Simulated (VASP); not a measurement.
These are PBEsol GGA, VASP's PBE PAW potentials (set 64) (plane waves; VASP 6.6.1) values and carry that method's errors.

A VASP calculation is set up with these files.

KPOINTS:
```
k-points along high-symmetry lines
30
Line-mode
Reciprocal
  0.000000   0.000000   0.000000 ! GAMMA
  0.500000   0.000000   0.000000 ! M

  0.500000   0.000000   0.000000 ! M
  0.333333   0.333333   0.000000 ! K

  0.333333   0.333333   0.000000 ! K
  0.000000   0.000000   0.000000 ! GAMMA
```

### POSCAR
```
GaSe
3.7479750
  0.9999998892   0.0000000584   0.0000000000
 -0.4999997566   0.8660252582   0.0000000000
  0.0000000000   0.0000000000   5.1926519443
Ga Se
2 2
Cartesian
  0.5000005073   0.2886748363   2.2723360393
  0.5000005073   0.2886748363   2.9203159050
 -0.0000003746   0.5773504803   1.9600458227
 -0.0000003746   0.5773504803   3.2326061216
```

### INCAR
```
# general
SYSTEM   =  GaSe
PREC     =  Accurate
ENCUT    =  400
LREAL    =  .FALSE.   # projection in real space or not
LASPH    =  .TRUE.
ICHARG   =  11

# electronic loop
EDIFF    =  1E-7   # SCF stop (eV)
NELM     =  100
ALGO     =  Normal   # blocked Davidson
LMAXMIX  =  4   # l cut-off of mixed one-centre charges

# smearing
ISMEAR   =  0   # Gaussian
SIGMA    =  0.05

# functional
GGA      =  PS

# output
LWAVE    =  .FALSE.
LCHARG   =  .FALSE.
LORBIT   =  11   # lm-projected
```

POTCAR, in this order: Ga_d Se (PBE.64 set). Program: vasp_std. Read from the step before: CHGCAR.

The run wrote:

OSZICAR:
```
       N       E                     dE             d eps       ncg     rms          rms(c)
DAV:   1     0.242782327614E+03    0.24278E+03   -0.15607E+04  4612   0.140E+03
DAV:   2     0.126302795549E+02   -0.23015E+03   -0.22621E+03  4918   0.321E+02
DAV:   3    -0.145502736754E+02   -0.27181E+02   -0.26415E+02  5052   0.109E+02
DAV:   4    -0.157282975979E+02   -0.11780E+01   -0.11758E+01  5485   0.242E+01
DAV:   5    -0.157514941173E+02   -0.23197E-01   -0.23188E-01  5312   0.337E+00
DAV:   6    -0.157525946079E+02   -0.11005E-02   -0.11005E-02  5886   0.698E-01
DAV:   7    -0.157526313882E+02   -0.36780E-04   -0.36780E-04  5920   0.113E-01
DAV:   8    -0.157526319348E+02   -0.54657E-06   -0.54654E-06  6240   0.143E-02
DAV:   9    -0.157526319430E+02   -0.82400E-08   -0.82194E-08  3931   0.191E-03
   1 F= -.15752632E+02 E0= -.15752632E+02  d E =-.150896E-12
```

### OUTCAR
```
 val. band max:       -2.3850576521   @ k =   0.0805   0.0805   0.0000

 cond. band min:      -0.3314885043   @ k =   0.0000   0.0000   0.0000



 k-point     1 :       0.0000    0.0000    0.0000
  band No.  band energies     occupation
      1     -16.7255      2.00000
      2     -16.5946      2.00000
      3     -16.5946      2.00000
      4     -16.5304      2.00000
      5     -16.5304      2.00000
      6     -16.5293      2.00000
      7     -16.5293      2.00000
      8     -16.3855      2.00000
      9     -16.3699      2.00000
     10     -16.3699      2.00000
     11     -15.7933      2.00000
     12     -15.5482      2.00000
     13      -8.5300      2.00000
     14      -5.7813      2.00000
     15      -2.9349      2.00000
     16      -2.9349      2.00000
     17      -2.8037      2.00000
     18      -2.8037      2.00000
     19      -2.4956      2.00000
     20      -0.3315      0.00000
     21       0.5837      0.00000
     22       2.4028      0.00000
     23       2.4029      0.00000

 k-point     2 :       0.0172    0.0000    0.0000
  band No.  band energies     occupation
      1     -16.7255      2.00000
      2     -16.5957      2.00000
      3     -16.5946      2.00000
      4     -16.5317      2.00000
      5     -16.5302      2.00000
      6     -16.5293      2.00000
      7     -16.5292      2.00000
      8     -16.3876      2.00000
      9     -16.3700      2.00000
     10     -16.3672      2.00000
     11     -15.7895      2.00000
     12     -15.5449      2.00000
     13      -8.5282      2.00000
     14      -5.7811      2.00000
     15      -2.9699      2.00000
     16      -2.9405      2.00000
     17      -2.8345      2.00000
     18      -2.8086      2.00000
     19      -2.4863      2.00000
     20      -0.3031      0.00000
     21       0.6089      0.00000
     22       2.3822      0.00000
     23       2.4093      0.00000

 k-point     3 :       0.0345    0.0000    0.0000
  band No.  band energies     occupation
...
```

The density is held fixed in this step, so its total energy and stress have no physical meaning. The cell holds a wide vacuum, so values per volume refer to the whole cell.

The cell is a sheet with vacuum, built from a generated structure.
